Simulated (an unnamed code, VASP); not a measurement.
**Ta (100): VASP beside the unnamed code**

Wanted: the spread between two codes on one cell, functional and k mesh. Of the first pair: The structure shown is the start of the unnamed-code relaxation below; VASP solves that cell, so the two are compared at the walk's first step.

Calculated with the unnamed code; plane waves, with VASP 6.6.1 beside it; PBE.

## (1) The starting structure

The cell holds 8 atoms: 8 Ta. Cell: a = 3.310 Å, b = 3.310 Å, c = 25.585 Å, α = 90.0°, β = 90.0°, γ = 90.0°. Vacuum lies along c.

## (2) the unnamed code: relaxation, PBE

The unnamed code runs on its default PAW (the set named soft_2) files.

The two programs are compared at the cell with which this relaxation starts, whose forces are those of its first step.

input.yaml reads:

```yaml
crystal:
  lattice:
    - [3.31, 0.0, 0.0]
    - [0.0, 3.31, 0.0]
    - [0.0, 0.0, 25.585]
  atoms:
    - { symbol: Ta, position: [0.5, 0.5, 0.2735978112] }
    - { symbol: Ta, position: [0.0, 0.0, 0.3382841509] }
    - { symbol: Ta, position: [0.5, 0.5, 0.4029704905] }
    - { symbol: Ta, position: [0.0, 0.0, 0.4676568302] }
    - { symbol: Ta, position: [0.5, 0.5, 0.5323431698] }
    - { symbol: Ta, position: [0.0, 0.0, 0.5970295095] }
    - { symbol: Ta, position: [0.5, 0.5, 0.6617158491] }
    - { symbol: Ta, position: [0.0, 0.0, 0.7264021888] }
kpoints:
  mp_grid: { grid: [10, 10, 1] }
hamiltonian:
  xc: pbe
scf:
  occupations: { method: fermi_dirac, width: 0.1 }
efield:
  axis: 3
  dipole_correction: true
  ramp_width: 0.05
relax:
  f_tol: 0.02
  max_steps: 60
  constraints: [{ sites: [0, 1, 2, 3] }]
output:
  write_potential: true
  write_density: true
  volumetric_format: npy
```

Run with:

```
dft run input.yaml --threads 2 --pin off --max-ram 4096MiB --backend cpu --events-out ev --progress --plain --runs-dir out
```

Numbers of over 12 decimals in the logs are rounded to 6 here.

What it wrote:

```text
Engine: dft, x86_64-unknown-linux-gnu
Pseudopotentials: kind: paw
Pseudopotential: Ta, paw, valence charge 13, recommended cutoff 420 eV (normal), Ta.paw
Functional definition: PBE
  parameter kappa = 0.804
  parameter beta = 0.066725
  exchange = pbe_x(kappa = kappa, mu = beta*pi^2/3)
  correlation = pbe_c(beta = beta)
Crystal: 8 atoms, lattice volume = 280.312 Å³
Basis set: ecut = 420 eV, 5549 PW (Γ), exchange–correlation on 48×48×360 points (8 copies of the dense FFT grid, shifted against one another)
Bands: 63, of which v1, the nominal top of the filled ones, is band 52 counted from 1 (51 counted from 0)
Symmetry: 8 space group operations
k-points: 21 of 100
Non-local potential: Ta, projectors of the file, l = 0: 3, l = 1: 2, l = 2: 2, l = 3: 1
PAW form: soft (Blöchl's): semilocal exchange-correlation on the pseudo side does not see the compensation charge
PAW one-centre angular grid: Ta, 590 points (default); XC on 64 Gauss nodes
Initial density: superposition of atomic densities (neutral atoms: chi_scale 0, normalization atom), corrected by the library's trained network
Initial wavefunctions: pseudopotential atomic-orbital guess
Functional: x = pbe(κ = 0.804, μ = 0.219515), c = pbe(β = 0.066725)
SCF iter   1: F=—  HF=-79454.624552 eV  |F-HF|=—  |Δ(HF+E_count)|=         —  Δρ=1.03e-2  dr2=9.49e0  ethr=1.77e-3  p=0.000 e·Å  D=1.82e-13 V/Å  ΔV_dip=-0.00 eV  dr2_dipole=1.90e-9  V_vac-E_F(+/−)=4.32/4.31 eV  ⟨swp⟩=8.4  Hψ=6142  notcnv=0
efield: sawtooth ramp at fractional position 0.9750 (placed from the atoms, in the widest stretch of the axis that holds none; the zero of the levels goes with the place), width 0.0500; the density the first Hamiltonian is built on has a dipole p = 0.000 e·Å; the dipole correction subtracts the counter field D = 1.82e-13 V/Å, which shifts the + side's vacuum level by -0.00 eV against the − side's; the planar-averaged density in the ramp window peaks in size at 8.6e-5 e/Å³
preconditioner: auto → LDOS  [metal: Δε(μ)=0.022 eV  Ē_g=3.707 eV  σ=0.100 eV  W_gap=0.05  n_scr=62 (ndim 8)  ℏωp=14.0 eV  f_vac=0.406  D(μ)=7.86/eV (n_scr^D=54)  β→1.0]
SCF iter   2: F=—  HF=-79454.486200 eV  |F-HF|=—  |Δ(HF+E_count)|=   1.38e-1  Δρ=5.98e-3  dr2=1.80e0  ethr=1.77e-3  p=0.000 e·Å  D=2.63e-5 V/Å  ΔV_dip=-0.00 eV  dr2_dipole=1.43e-6  V_vac-E_F(+/−)=3.82/3.82 eV  ⟨swp⟩=3.8  Hψ=1983  notcnv=0
SCF iter   3: F=—  HF=-79454.436516 eV  |F-HF|=—  |Δ(HF+E_count)|=   4.97e-2  Δρ=9.00e-4  dr2=3.44e-2  ethr=1.73e-3  p=0.000 e·Å  D=3.00e-6 V/Å  ΔV_dip=-0.00 eV  dr2_dipole=7.47e-8  V_vac-E_F(+/−)=3.99/3.99 eV  ⟨swp⟩=1.6  Hψ=1428  notcnv=0
SCF iter   4: F=—  HF=-79454.437966 eV  |F-HF|=—  |Δ(HF+E_count)|=   1.45e-3  Δρ=2.65e-4  dr2=6.72e-4  ethr=3.31e-5  p=0.000 e·Å  D=3.04e-6 V/Å  ΔV_dip=-0.00 eV  dr2_dipole=9.25e-9  V_vac-E_F(+/−)=3.98/3.98 eV  ⟨swp⟩=1.8  Hψ=1582  notcnv=0
SCF iter   5: F=—  HF=-79454.438112 eV  |F-HF|=—  |Δ(HF+E_count)|=   1.45e-4  Δρ=1.09e-4  dr2=2.10e-4  ethr=6.46e-7  p=-0.000 e·Å  D=-2.23e-7 V/Å  ΔV_dip=0.00 eV  dr2_dipole=1.41e-9  V_vac-E_F(+/−)=3.98/3.98 eV  ⟨swp⟩=2.9  Hψ=1985  notcnv=0
SCF iter   6: F=—  HF=-79454.438120 eV  |F-HF|=—  |Δ(HF+E_count)|=   8.09e-6  Δρ=4.04e-5  dr2=5.72e-5  ethr=2.02e-7  p=0.000 e·Å  D=7.03e-7 V/Å  ΔV_dip=-0.00 eV  dr2_dipole=4.85e-10  V_vac-E_F(+/−)=3.99/3.99 eV  ⟨swp⟩=2.0  Hψ=1636  notcnv=0
SCF iter   7: F=-79454.438119 eV  HF=-79454.438119 eV  |F-HF|=6.19e-7  |Δ(HF+E_count)|=   4.72e-7  Δρ=7.71e-6  dr2=1.04e-6  ethr=9.62e-9  p=0.000 e·Å  D=9.00e-8 V/Å  ΔV_dip=-0.00 eV  dr2_dipole=6.50e-12  V_vac-E_F(+/−)=3.99/3.99 eV  ⟨swp⟩=12.4  Hψ=12366  notcnv=0
WARN: efield: at this solve's end the planar-averaged density reaches 1.00e-5 e/Å³ inside the ramp window [0.9359, 0.0641] (bound 1e-5 e/Å³), and -1.52e-6 e/Å³ on another of its planes; the window's nearer edge stands 5.36 Å from this solve's nearest atom along the axis. Its work functions, free energy, forces, stress, dipole, levels and responses can be off, and this figure does not tell by how much. A short vacuum, a low `basis.ecutwfc` or `basis.ecutrho_ratio` and negative occupations (`scf.occupations.method`) can put density there. See the manual's quickstart, § The vacuum guard
SCF 1 converged in 7 iterations: F = -79454.438119 eV  dr2 = 1.04e-6
  greatest PAW one-centre occupation: 0.999 electrons in one spin orbital (limit 2), on the Ta atom at site 4 (counted from 0), in its partial waves of l = 0
relax step   1: F+E_penalty+E_count = -79454.43811868 eV  Δ(F+E_penalty+E_count) = +0.000e0 eV  max|allowed force component| = 1.263e0 eV/Å  Δτ_max = 0.0000 Å  (7 SCF iters, dr2 threshold 1.00e-5 eV, accepted)
Initial density: handed on by an earlier stage of this run
Initial wavefunctions: those handed on with the density
[...]
preconditioner: auto → LDOS  [metal: Δε(μ)=0.013 eV  Ē_g=3.686 eV  σ=0.100 eV  W_gap=0.03  n_scr=62 (ndim 8)  ℏωp=14.0 eV  f_vac=0.408  D(μ)=7.99/eV (n_scr^D=62)  β→1.0]
SCF iter   2: F=—  HF=-79454.581088 eV  |F-HF|=—  |Δ(HF+E_count)|=   5.43e-6  Δρ=3.54e-6  dr2=1.38e-7  ethr=8.34e-10  p=0.011 e·Å  D=7.34e-3 V/Å  ΔV_dip=-0.19 eV  dr2_dipole=1.87e-9  V_vac-E_F(+/−)=3.80/3.99 eV  ⟨swp⟩=2.2  Hψ=1782  notcnv=0
SCF iter   3: F=—  HF=-79454.581088 eV  |F-HF|=—  |Δ(HF+E_count)|=   2.63e-9  Δρ=2.34e-6  dr2=1.12e-7  ethr=9.62e-11  p=0.011 e·Å  D=7.35e-3 V/Å  ΔV_dip=-0.19 eV  dr2_dipole=5.01e-8  V_vac-E_F(+/−)=3.80/3.99 eV  ⟨swp⟩=11.5  Hψ=10201  notcnv=0
SCF iter   4: F=-79454.581088 eV  HF=-79454.581088 eV  |F-HF|=1.41e-9  |Δ(HF+E_count)|=   5.11e-9  Δρ=2.46e-7  dr2=1.17e-9  ethr=9.62e-11  p=0.011 e·Å  D=7.36e-3 V/Å  ΔV_dip=-0.19 eV  dr2_dipole=2.42e-10  V_vac-E_F(+/−)=3.80/3.99 eV  ⟨swp⟩=11.0  Hψ=9512  notcnv=0
WARN: efield: at this solve's end the planar-averaged density reaches 1.13e-5 e/Å³ inside the ramp window [0.9359, 0.0641] (bound 1e-5 e/Å³); the window's nearer edge stands 5.36 Å from this solve's nearest atom along the axis. Its work functions, free energy, forces, stress, dipole, levels and responses can be off, and this figure does not tell by how much. A short vacuum, a low `basis.ecutwfc` or `basis.ecutrho_ratio` and negative occupations (`scf.occupations.method`) can put density there. See the manual's quickstart, § The vacuum guard
SCF 6 converged in 4 iterations: F = -79454.581088 eV  dr2 = 1.17e-9
relax step   6: F+E_penalty+E_count = -79454.58108772 eV  Δ(F+E_penalty+E_count) = -1.422e-6 eV  max|allowed force component| = 4.357e-3 eV/Å  Δτ_max = 0.0000 Å  (4 SCF iters, accepted)
NSCF: frozen V_eff on 21 k-points
the search or the solves at the SCF's close seem to have found levels that the self-consistency loop had missed (the run counts 1). By its estimate they hold 1.50e-12 electrons. The energies and the density leave them out; if the run goes on with those levels, later outputs use occupations computed again with them
WARN: The output density's exchange-correlation potential varies sharply where the density is thin. Do not read a vacuum level from v_tot or v_xc, or from such a field of the output density. On a cell that repeats whose density bears no net charge and no dipole along the vacuum's axis use v_es (v_loc + v_h of the components); under efield.dipole_correction with no amplitude use v_es + v_field, which holds any externa [...]
SCF converged after 4 iterations
Free energy (F): -79454.581088 eV
Harris-Foulkes:  -79454.581088 eV  (|F-HF|=1.41e-9)
Internal energy: -79454.309870 eV  (E = F + TS)
E sigma→0 (E₀):  -79454.445479 eV
Entropy (-TS):   -0.271218 eV (-33.902 meV/atom)
Fermi energy:    7.930116 eV
Dipole field:    D = 0.007342 V/Å  (p = 0.011373 e·Å, saw-weighted, corrected)
Work function:   Φ+ = 3.8048 eV   Φ− = 3.9926 eV
Levels:          The Fermi level and band energies are counted from a zero that moves with the ramp; work functions are not
Vacuum region:   at the solve's end the planar-averaged density reaches 1.13e-5 e/Å³ inside the ramp window [0.9359, 0.0641] (bound 1e-5 e/Å³)
--- Per-component energies (eV) ---
  E_band       = -1962.983969
  E_kinetic    = 2917.287726
  E_local      = -94580.375846  (includes V_loc(G=0)·N_el)
  E_nonlocal   = 118.370353
  E_hartree    = 46054.014464
  E_xc         = -1741.727258
  E_vxc        = -1624.394985  (∫ρ·V_xc dr)
  E_paw        = -67171.894180  (= ΣΔE_a)
  E_vpaw       = -901.913283  (= ΣTr[D̂ρ^β])
  E_aug_tail   = 0.001158  (compensation charges beyond the density's cutoff)
  E_efield     = 0.000042  (sawtooth field / dipole correction)
  E_vefield    = 0.008326  (∫n·V_field dr)
  E_ewald      = 34950.013672
  E_smearing   = -0.271218  (= −TS)
  E_closure    = -0.000000  (closes the sum)
  Σ components = -79454.581088   (vs F -79454.581088, Δ=0.00e0)
--- Forces (eV/Å), atoms counted from 1 ---
  atom   1  Ta     0.00000000     0.00000000     1.29201769
  atom   2  Ta    -0.00000000     0.00000000    -1.27826058
  atom   3  Ta     0.00000000     0.00000000    -0.36650458
  atom   4  Ta    -0.00000000     0.00000000     0.34463446
  atom   5  Ta     0.00000000     0.00000000     0.00435688
  atom   6  Ta     0.00000000     0.00000000    -0.00102781
  atom   7  Ta    -0.00000000     0.00000000     0.00362377
  atom   8  Ta     0.00000000     0.00000000     0.00118253
  max |Σ_I F_I| component: 2.24e-5 eV/Å
--- Band table (eV; the first three rows and the last of 21) ---
  k-point 0: bands = [... 48 lower, 8.4359, 8.5291, 8.5560, 8.5560, 8.6258, 8.6258, 8.8375, 8.8375, ... 7 higher]
  k-point 1: bands = [... 48 lower, 8.1707, 8.2076, 8.2268, 8.4329, 8.4839, 8.6480, 8.7418, 8.8884, ... 7 higher]
  k-point 2: bands = [... 48 lower, 7.6997, 7.7324, 7.8773, 8.0725, 8.4081, 8.4196, 8.6351, 8.9740, ... 7 higher]
  k-point 20: bands = [... 48 lower, 7.0044, 7.0044, 7.7574, 7.7574, 8.7598, 8.7598, 10.1071, 10.1071, ... 7 higher]
--- Relaxed structure (6 steps of the walk, 5 accepted, 0 SCFs on fresh bases) ---
  F+E_penalty+E_count = -79454.58108772 eV   max|allowed force component| = 4.357e-3 eV/Å
  atoms:
    - { symbol: Ta, position: [0.5, 0.5, 0.2735978112] }
    - { symbol: Ta, position: [0.0, 0.0, 0.338284] }
    - { symbol: Ta, position: [0.5, 0.5, 0.4029704905] }
    - { symbol: Ta, position: [0.0, 0.0, 0.4676568302] }
    - { symbol: Ta, position: [0.5, 0.5, 0.531763] }
    - { symbol: Ta, position: [0, 0.0, 0.598395] }
    - { symbol: Ta, position: [0.5, 0.5, 0.663483] }
    - { symbol: Ta, position: [0, 0.0, 0.720475] }
```

It took 2 min on 2 threads of Intel Xeon at 2.70GHz, shared host; peak memory 0.68 GiB.

The column dr2 measures how far the density is from self-consistency, as an energy; F and HF (Harris–Foulkes) agree once it is small.

(Continued in part 2 of 2.)

[Lines on the potential files, build, host, timing and source positions are cut from VASP's logs without a mark.]

[Logs are printed without paths, hosts, clocks, repeated set-up lines and the standing remarks that a program may print on its own settings, such as how far it seeks lower states.]

[Hosts, paths, dates, database ids (printed as entryN), source tags and the programs' standing remarks are cut or masked in the printed files.]

[VASP runs that did not converge can be left out without a line of their own.]
